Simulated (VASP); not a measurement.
# B2P3 in VASP: further runs

Runs on B2P3. Level: PBE. Tasks: single point.

Everything below comes from runs of VASP 6.6.1. Logs are shortened: lines on timing, memory, paths and dates and some standing lists are left out, and cuts for length are marked.

**1. The cell of the first run**

The cell holds a disordered packing, 25 atoms: a = 7.015 Å, b = 7.223 Å, c = 7.246 Å, α = 89.15°, β = 90.07°, γ = 88.87°.

**2. Single point, PBE**

INCAR reads:

```
SYSTEM = B2P3
ALGO = Normal
EDIFF = 1E-6
ENCUT = 420
GGA = PE
GGA_COMPAT = .False.
ISIF = 2
ISMEAR = -1
ISYM = -1
LASPH = .True.
LCHARG = .True.
LELF = .True.
LREAL = Auto
LVHAR = .True.
LWAVE = .False.
NBANDS = 70
NELM = 120
PREC = Accurate
SIGMA = 0.2482
```

KPOINTS reads:

```
explicit points
1
Reciprocal
  0.25000000   0.25000000   0.25000000 1
```

POSCAR reads:

```
B2P3
1.0
    7.0141520000      0.0701380000     -0.0048670000
    0.0701380000      7.2226980000      0.0539610000
   -0.0048670000      0.0539610000      7.2453270000
P B
15 10
Direct
    0.2688851823      0.8220492670      0.7726382900
    0.6923066882      0.0408247773      0.7244112669
    0.5725778109      0.4746349620      0.2602721670
    0.2510051739      1.1398026253     -0.1491844671
    0.5195228259      0.0457761510      0.4681972795
    0.8995989265      0.8695199847      0.1123899832
    0.9205795574      0.3343216491      0.8951295270
    0.5911206597      0.7675663839      0.5867532735
    0.1594027669      0.7507703464      0.3936237101
    0.9670452666      0.1570335504      0.4878795563
    0.4899256680      0.9692516352      0.1615934906
    0.2406377776      0.3242956003      0.3222505857
    0.8935421178      0.6891526315      0.5711978913
    0.4774252469      0.4054915183      0.9641698575
    0.1563479072      0.5087137318      0.8555886082
    0.6645946494      0.9602127017      0.9696503063
    0.7102230664      0.4861996556      0.8263022271
    0.7327255891      0.3383239152      0.4207970018
    0.4649421558      0.7971604197     -0.0145490604
    0.0904494519      0.0037945003      0.3154598077
    0.9432925884      0.6125685315      0.0981975271
    1.0513330209      0.4049901095      0.1709076991
    0.6869443355      0.6597156263      0.9930387467
    0.2187901218      0.0906772814      0.1317225316
    0.8355591208      0.3900360657      0.6262642018
```

Potentials or basis: VASP PAW PBE potentials, release 64 (P, B).

Launch:

```
cat potpaw_PBE.64/P/POTCAR potpaw_PBE.64/B/POTCAR > POTCAR
mpirun -np 1 vasp_std > vasp.out
```

OUTCAR:

```text
SYSTEM = B2P3
   EDIFF = 1E-6
   ENCUT = 420
   GGA = PE
   ISIF = 2
   ISMEAR = -1
   ISYM = -1
   LASPH = .True.
   LREAL = Auto
   NELM = 120
   PREC = Accurate

 ion  position               nearest neighbor table
   1  0.269  0.822  0.773-  19 2.07   4 2.37  15 2.48   8 2.66   9 2.91
   2  0.692  0.041  0.724-  16 1.87   5 2.22   8 2.35  10 2.72
   3  0.573  0.475  0.260-  18 1.87  14 2.31  23 2.48  12 2.62
   4  0.251  0.140  0.851-  24 2.07   1 2.37  14 2.65   7 2.71  15 2.73
   5  0.520  0.046  0.468-   2 2.22   8 2.22  11 2.31
   6  0.900  0.870  0.112-  21 1.88  16 2.04  20 2.23  23 2.32   9 2.84
   7  0.921  0.334  0.895-  17 1.88  25 2.07  15 2.12  22 2.27  21 2.52   4 2.71
   8  0.591  0.768  0.587-  13 2.19   5 2.22   2 2.35   1 2.66
   9  0.159  0.751  0.394-  20 1.96  13 2.31   6 2.84   1 2.91
  10  0.967  0.157  0.488-  20 1.88  18 2.13  25 2.16  12 2.58   2 2.72
  11  0.490  0.969  0.162-  19 1.81  16 1.86  24 2.09   5 2.31
  12  0.241  0.324  0.322-  22 1.80  24 2.20  20 2.56  10 2.58   3 2.62
  13  0.894  0.689  0.571-   8 2.19  25 2.24   9 2.31
  14  0.477  0.405  0.964-  17 2.01   3 2.31  23 2.39  15 2.48   4 2.65
  15  0.156  0.509  0.856-   7 2.12  21 2.43   1 2.48  14 2.48  22 2.51   4 2.73
  16  0.665  0.960  0.970-  19 1.85  11 1.86   2 1.87   6 2.04
  17  0.710  0.486  0.826-  23 1.76  25 1.83   7 1.88  14 2.01
  18  0.733  0.338  0.421-  25 1.70   3 1.87  10 2.13
  19  0.465  0.797  0.985-  11 1.81  23 1.83  16 1.85   1 2.07
  20  0.090  0.004  0.315-  24 1.73  10 1.88   9 1.96   6 2.23  12 2.56
  21  0.943  0.613  0.098-  22 1.74   6 1.88  23 1.97  15 2.43   7 2.52
  22  0.051  0.405  0.171-  21 1.74  12 1.80   7 2.27  15 2.51
  23  0.687  0.660  0.993-  17 1.76  19 1.83  21 1.97   6 2.32  14 2.39   3 2.48
  24  0.219  0.091  0.132-  20 1.73   4 2.07  11 2.09  12 2.20
  25  0.836  0.390  0.626-  18 1.70  17 1.83   7 2.07  10 2.16  13 2.24

IMPORTANT INFORMATION: All symmetrisations will be switched off!
NOSYMM: (Re-)initialisation of all symmetry stuff for point group C_1.

----------------------------------------------------------------------------------------

                                     Primitive cell

  volume of cell :     367.0000

  direct lattice vectors                    reciprocal lattice vectors
     7.014152000  0.070138000 -0.004867000     0.142582836 -0.001385383  0.000106097
     0.070138000  7.222698000  0.053961000    -0.001385383  0.138473583 -0.001032240
    -0.004867000  0.053961000  7.245327000     0.000106097 -0.001032240  0.138027755

  length of vectors
     7.014504352  7.223240099  7.245529574     0.142589606  0.138484360  0.138031655

  position of ions in fractional coordinates (direct lattice)
     0.268885182  0.822049267  0.772638290
     0.692306688  0.040824777  0.724411267
     0.572577811  0.474634962  0.260272167
     0.251005174  0.139802625  0.850815533
     0.519522826  0.045776151  0.468197280
[... 90 lines left out ...]
   NUPDOWN=      -1.0000    fix difference up-down
   EMIN   =  10.00;   EMAX   =-10.00  energy-range for DOS
   EFERMI =   0.00;   METHOD = LEGACY
   ISMEAR =    -1;   SIGMA  =   0.25  broadening in eV -4-tet -1-fermi 0-gaus
   EFERMI_NEDOS =   21; number of points for ismear=-14 and -15
   IALGO  =     38    algorithm
   IMIX   =      4    mixing-type and parameters
     AMIX     =   0.40;   BMIX     =  1.00
     AMIX_MAG =   1.60;   BMIX_MAG =  1.00
  volume/ion in A,a.u.               =      14.68        99.07
  Fermi-wavevector in a.u.,A,eV,Ry     =   1.078738  2.038519 15.832764  1.163675
  Thomas-Fermi vector in A             =   2.214684
   LORBIT       =      0    0 simple, 1 ext, 2 COOP (PROOUT), +10 PAW based schemes
   GGA     = PE    functional components
   LHFCALC =     F    Hartree Fock is set to
   AEXX    =    0.0000 exact exchange contribution
   IVDW    =     0    specifies the selected vdW correction
   LEPSILON=     F    determine dielectric tensor
   LRPA    =     F    only Hartree local field effects (RPA)
 non-spin polarized calculation
  energy-cutoff  :      420.00
  volume of cell :      367.00
 maximum number of plane-waves:      7169
 NGX is ok and might be reduce to    48
   NGX = 23   NGY = 25   NGZ = 25

 number of electron     105.0000006 magnetization

 Free energy of the ion-electron system (eV)
  ---------------------------------------------------
  ext. energy  EPLUGINS =         0.00000000
  ---------------------------------------------------
  free energy    TOTEN  =      -130.78748914 eV

  energy without entropy =     -128.64700907  energy(sigma->0) =     -129.71724910

 E-fermi :   5.9907     XC(G=0): -10.1951

 val. band max:        5.9522097846   @ k =   0.2500   0.2500   0.2500
 cond. band min:       6.1237281213   @ k =   0.2500   0.2500   0.2500
 fundamental gap:      0.1715183367
 Fermi energy:         5.9906669724

 k-point     1 :       0.2500    0.2500    0.2500
  band No.  band energies     occupation
      1      -9.0024      2.00000
      2      -8.4687      2.00000
      3      -7.7987      2.00000
      4      -7.4549      2.00000
      5      -7.1393      2.00000
      6      -6.5377      2.00000
[... 56 lines left out ...]
     63       8.1597      0.00032
     64       8.3194      0.00017
 [bands above 64 left out]

------------------------ aborting loop because EDIFF is reached ----------------------------------------

  FORCE on cell =-STRESS in cart. coord.  units (eV):
  Direction    XX          YY          ZZ          XY          YZ          ZX
  --------------------------------------------------------------------------------------
  -------------------------------------------------------------------------------------
  Total      -11.0840667     -2.9081668     -0.8438451     -8.2120479     -4.2760016     -7.8370609
  in kB      -48.3886693    -12.6959110     -3.6838954    -35.8505665    -18.6673385    -34.2135212
  external PRESSURE =     -21.5894919 kB  Pullay stress =       0.0000000 kB

 VOLUME and BASIS-vectors are now :
 -----------------------------------------------------------------------------
  energy-cutoff  :      420.00
  volume of cell :      367.00
      direct lattice vectors                 reciprocal lattice vectors
     7.014152000  0.070138000 -0.004867000     0.142582836 -0.001385383  0.000106097
     0.070138000  7.222698000  0.053961000    -0.001385383  0.138473583 -0.001032240
    -0.004867000  0.053961000  7.245327000     0.000106097 -0.001032240  0.138027755

 POSITION                                       TOTAL-FORCE (eV/Angst)
 -----------------------------------------------------------------------------------
      1.93990      5.99797      5.64107         1.344970      0.260368      1.207937
      4.85528      0.38251      5.24743         0.568341     -0.057785     -0.037591
      4.04817      3.48235      1.90858        -0.639187      0.390664     -0.372709
      1.76625      1.07327      6.17076        -0.336574     -0.338833      1.377676
      3.64494      0.39233      3.39218        -0.080981      0.737093     -0.641910
      6.37036      6.34944      0.85684         0.194705      0.432277     -0.620352
[... 17 lines left out ...]
      1.54035      0.67739      0.95820         1.431319      0.600443     -0.092273
      5.88505      2.90951      4.55447        -0.539217      2.385493     -0.233490
 -----------------------------------------------------------------------------------
    total drift:                               -0.002763     -0.001242     -0.000717

  FREE ENERGIE OF THE ION-ELECTRON SYSTEM (eV)
  ---------------------------------------------------
  free  energy   TOTEN  =      -130.7874891424 eV

  energy  without entropy=     -128.6470090651  energy(sigma->0) =     -129.71724910
```

OSZICAR:

```text
N       E                     dE             d eps       ncg     rms          rms(c)
DAV:   1     0.321640466034E+03    0.32164E+03   -0.39413E+04   140   0.109E+03
DAV:   2    -0.106230829225E+03   -0.42787E+03   -0.40908E+03   170   0.202E+02
DAV:   3    -0.138060199989E+03   -0.31829E+02   -0.30545E+02   176   0.510E+01
DAV:   4    -0.139301723060E+03   -0.12415E+01   -0.12139E+01   184   0.101E+01
DAV:   5    -0.139328560314E+03   -0.26837E-01   -0.26728E-01   176   0.158E+00    0.238E+01
DAV:   6    -0.130966587971E+03    0.83620E+01   -0.33655E+01   192   0.193E+01    0.136E+01
DAV:   7    -0.130869496969E+03    0.97091E-01   -0.88580E+00   160   0.919E+00    0.788E+00
DAV:   8    -0.130794679185E+03    0.74818E-01   -0.11010E+00   160   0.341E+00    0.308E+00
DAV:   9    -0.130785987954E+03    0.86912E-02   -0.18080E-01   168   0.142E+00    0.906E-01
DAV:  10    -0.130786686201E+03   -0.69825E-03   -0.26262E-02   168   0.521E-01    0.482E-01
DAV:  11    -0.130787174423E+03   -0.48822E-03   -0.47630E-03   168   0.220E-01    0.219E-01
DAV:  12    -0.130787401819E+03   -0.22740E-03   -0.72285E-04   168   0.890E-02    0.912E-02
DAV:  13    -0.130787467174E+03   -0.65355E-04   -0.14932E-04   152   0.426E-02    0.351E-02
DAV:  14    -0.130787482932E+03   -0.15758E-04   -0.49391E-05   168   0.233E-02    0.145E-02
DAV:  15    -0.130787488303E+03   -0.53704E-05   -0.11384E-05   152   0.108E-02    0.589E-03
DAV:  16    -0.130787489142E+03   -0.83966E-06   -0.16354E-06   104   0.431E-03
   1 F= -.13078749E+03 E0= -.12971725E+03  d E =-.214048E+01
```

Run time: 37 s. Hardware: 1 thread of AMD EPYC 7R13 (Zen 3), shared host; peak memory 0.29 GiB.

What came out:

```yaml
Free_energy: -130.7875 eV
Pressure: -2.2 GPa
Largest_force: 3.245 eV/Å
Band_gap_on_the_k_mesh: zero (an odd number of electrons rules out a gap without spin polarisation)
```

Forces on the atoms (eV/Å):
```
P    1.345  0.260  1.208
P    0.568 -0.058 -0.038
P   -0.639  0.391 -0.373
P   -0.337 -0.339  1.378
P   -0.081  0.737 -0.642
P    0.195  0.432 -0.620
P   -0.106 -2.089  0.491
P   -0.496  0.474  0.151
P   -1.002 -0.268  1.237
P   -1.227  1.158  0.394
P   -2.210  1.724  1.432
P    0.430 -1.239  0.228
P    1.522 -2.072 -0.316
P    0.926 -0.077 -0.301
P    1.280  1.404 -0.187
B    0.952 -1.446  0.200
B   -1.181  0.705  0.798
B    0.916 -1.674 -0.019
B    1.029 -1.767 -1.410
B   -0.062 -1.062 -1.669
B   -0.020 -0.489 -0.103
B   -1.938  2.205 -1.384
B   -0.756  0.103 -0.129
B    1.431  0.600 -0.092
B   -0.539  2.385 -0.233
```

Stress tensor (GPa, compression positive):
```
-4.84 -3.59 -3.42
-3.59 -1.27 -1.87
-3.42 -1.87 -0.37
```

Caveat: the atoms stand as in a frame of molecular dynamics.

**3. Single point, PBE**

INCAR reads:

```
  PREC = Accurate
  ENCUT = 520
  EDIFF = 1E-6
  ISMEAR = -1
  SIGMA = 0.3447
  LREAL = Auto
  LASPH = True
  NELM = 100
  ALGO = Normal
  ISIF = 2
  LWAVE = False
  LCHARG = False
  GGA = PE
  NBANDS = 70
  ISYM = 0
```

KPOINTS reads:

```
Automatic mesh
0
Gamma
  1 1 1
  0.25 0.25 0.25
```

POSCAR reads:

```
B2P3
1.0
    7.0141520000      0.0701380000     -0.0048670000
    0.0701380000      7.2226980000      0.0539610000
   -0.0048670000      0.0539610000      7.2453270000
P B
15 10
Direct
    0.3113647491      1.0015304130      0.8103591225
    0.5946245792      0.9954030520      0.5830616194
    0.9143427289      0.2355560335      0.9489026882
    0.1619581641      0.9217533755      0.2759644273
    0.0337815654      0.1373610159      0.5344692209
    0.5304840793      0.8940489366      0.1532299496
    0.0341898327      0.5158506669      0.0019349829
    0.5889126304      0.4023807395      0.7135576311
   -0.1032748232      0.8701242420      0.6668309915
    0.8762816987      0.3341766156      0.3136446925
    0.6207622637      0.7016308247      0.4080247239
    0.4457480907      0.3595979959      0.2655324168
    0.1645184021      0.4987786844      0.4424529237
    0.2837981383      0.2924566534      0.7882893335
    0.6278278634      0.5889906594      0.0145244118
   -0.4048165597      0.8268186196      0.8846358209
    0.7310770257      0.8339078219      1.0595867725
    0.6665432763      0.1528585899      0.1674645829
    0.4115941754      0.5652106658      0.1327006905
    0.3293697299      0.7335958220     -0.0132949861
    0.9061163605      0.1074522493      0.1948567453
    0.1512254449      0.6310992479      0.1788157067
    0.9633023737     -0.0588915273      0.0695986859
    0.1926969847      0.2355085722      0.3369716202
    0.2348185513      0.5555471400     -0.1760886731
```

Potentials or basis: VASP PAW PBE potentials, release 64 (P, B).

Launch:

```
cat potpaw_PBE.64/P/POTCAR potpaw_PBE.64/B/POTCAR > POTCAR
mpirun -np 1 vasp_std > vasp.out
```

OUTCAR:

```text
PREC = Accurate
   ENCUT = 520
   EDIFF = 1E-6
   ISMEAR = -1
   LREAL = Auto
   LASPH = True
   NELM = 100
   ISIF = 2
   GGA = PE
   ISYM = 0

 ion  position               nearest neighbor table
   1  0.311  0.002  0.810-  14 2.11  20 2.30  16 2.39   2 2.58   5 2.93
   2  0.595  0.995  0.583-   9 2.36  16 2.49  11 2.49   1 2.58
   3  0.914  0.236  0.949-  21 2.00   7 2.25  23 2.31  18 2.43  10 2.76  14 2.88
   4  0.162  0.922  0.276-  23 2.04  22 2.23  21 2.29  24 2.33   5 2.60   6 2.74
   5  0.034  0.137  0.534-  24 1.95   9 2.36  10 2.38   4 2.60  14 2.80  13 2.85   1 2.93
[... 271 lines left out ...]
  Total        4.4344326      5.7893033      9.0001524     -9.8587688      2.0684957     -8.3074340
  in kB       19.3589860     25.2738177     39.2911202    -43.0395014      9.0302374    -36.2669845
  external PRESSURE =      27.9746413 kB  Pullay stress =       0.0000000 kB

 VOLUME and BASIS-vectors are now :
 -----------------------------------------------------------------------------
  energy-cutoff  :      520.00
  volume of cell :      367.00
      direct lattice vectors                 reciprocal lattice vectors
     7.014152000  0.070138000 -0.004867000     0.142582836 -0.001385383  0.000106097
     0.070138000  7.222698000  0.053961000    -0.001385383  0.138473583 -0.001032240
    -0.004867000  0.053961000  7.245327000     0.000106097 -0.001032240  0.138027755

 POSITION                                       TOTAL-FORCE (eV/Angst)
 -----------------------------------------------------------------------------------
      2.18012      0.07662      5.86988         0.645422     -2.141070     -0.171367
      4.23776      7.26266      4.27529         0.411096     -1.661847      0.978447
      6.42524      1.81668      6.88337        -0.625483     -0.734175     -0.433620
      1.19931      6.68380      2.04840        -0.926957      0.311542     -1.359643
      0.24398      1.02333      3.87965        -0.174548     -0.171966      0.848751
      3.78286      6.50292      1.15586        -5.930925      4.118958      5.053964
[... 17 lines left out ...]
      1.36648      1.73271      2.45324         1.075099      0.678347     -0.198284
      1.68201      4.07348      5.99834        -0.456857      0.288056      1.238328
 -----------------------------------------------------------------------------------
    total drift:                               -0.004901     -0.003526      0.000633

  FREE ENERGIE OF THE ION-ELECTRON SYSTEM (eV)
  ---------------------------------------------------
  free  energy   TOTEN  =      -124.8932860686 eV

  energy  without entropy=     -120.8405619294  energy(sigma->0) =     -122.86692400
```

It took 59 s on 1 thread of Intel Xeon 8259CL, shared host; peak memory 0.39 GiB.

Results:

```
Free energy            : -124.8933 eV
Pressure               : 2.8 GPa
Largest force          : 9.703 eV/Å
Band gap on the k mesh : zero (an odd number of electrons rules out a gap without spin polarisation)
```

Forces in eV/Å, atoms in the order of the input:
```
P    0.645 -2.141 -0.171
P    0.411 -1.662  0.978
P   -0.625 -0.734 -0.434
P   -0.927  0.312 -1.360
P   -0.175 -0.172  0.849
P   -5.931  4.119  5.054
P   -2.488 -0.822 -2.912
P   -0.551 -0.302  0.346
P   -0.979  0.692 -0.301
P    0.172  0.504  1.572
P   -0.303  1.147  0.925
P   -0.214 -4.006  1.363
P   -0.657  0.386 -0.868
P    1.380  1.939 -0.962
P    3.511 -1.258 -3.564
B   -1.426  0.776 -2.233
B    9.129 -1.172 -3.072
B   -1.166  0.853  0.429
B   -2.893  0.329  1.558
B    0.515 -0.513 -1.447
B   -0.661  1.340  0.980
B    2.827  1.426  3.020
B   -0.213 -2.006 -0.790
B    1.075  0.678 -0.198
B   -0.457  0.288  1.238
```

Levels at points of the mesh, in eV from the Fermi level:
| k point | band 48 | band 49 | band 50 | band 51 | band 52 | band 53 | band 54 | band 55 | band 56 | band 57 |
| --- | --- | --- | --- | --- | --- | --- | --- | --- | --- | --- |
| (0.25, 0.25, 0.25) | -0.89 | -0.73 | -0.59 | -0.38 | -0.20 | 0.01 | 0.20 | 0.41 | 0.51 | 0.73 |

Caveat: the k points lie up to 0.90 Å⁻¹ apart, too coarse for converged energies and pressures of a metal; the atoms stand as in a frame of molecular dynamics; so wide a smearing shifts energies and pressures.

(Part 1 of 2 ends here.)
